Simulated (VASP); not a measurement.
CaF2 (fluorite), at 0.96 of the tabulated volume:

```yaml
crystal:
  lattice:
    - [0.00000, 2.69310, 2.69310]
    - [2.69310, 0.00000, 2.69310]
    - [2.69310, 2.69310, 0.00000]
  atoms:
    - { symbol: Ca, position: [0.00000, 0.00000, 0.00000] }
    - { symbol: F, position: [0.25000, 0.25000, 0.25000] }
    - { symbol: F, position: [0.75000, 0.75000, 0.75000] }
```

The lowest empty band near Γ, direction [100], from PBE with spin-orbit coupling in VASP (PAW); its two spin partners are averaged. The gap over the points computed is 7.53 eV, and the next band on that side lies 1.80 eV away at the edge.

Run with 520 eV cut-off, 8×8×8 Γ-centred mesh, Gaussian smearing of 0.050 eV, potentials Ca_sv F.

| distance from the edge in k (1/Å) | distance in energy (meV) |
|---|---|
| 0.025 | 4.3 |
| 0.035 | 8.5 |
| 0.050 | 17.2 |
| 0.070 | 33.6 |

Question: Fit E(1 + αE) = ħ²k²/2m* (ħ²/2m0 = 3.810 eV Å²) and predict the row at 0.095 1/Å.

Answer: The rows don't resolve α, so a parabola serves: the electron mass is m* = 0.555 m0, and so 62.0 meV. The run gave 61.7 meV, -0.3 meV from the fit.

Left out are points under 3 meV from the edge, since the levels carry 0.1 meV, and points farther than half the way to the next band.

The compound is CaF2 in the fluorite structure. The cell was not relaxed at this level.
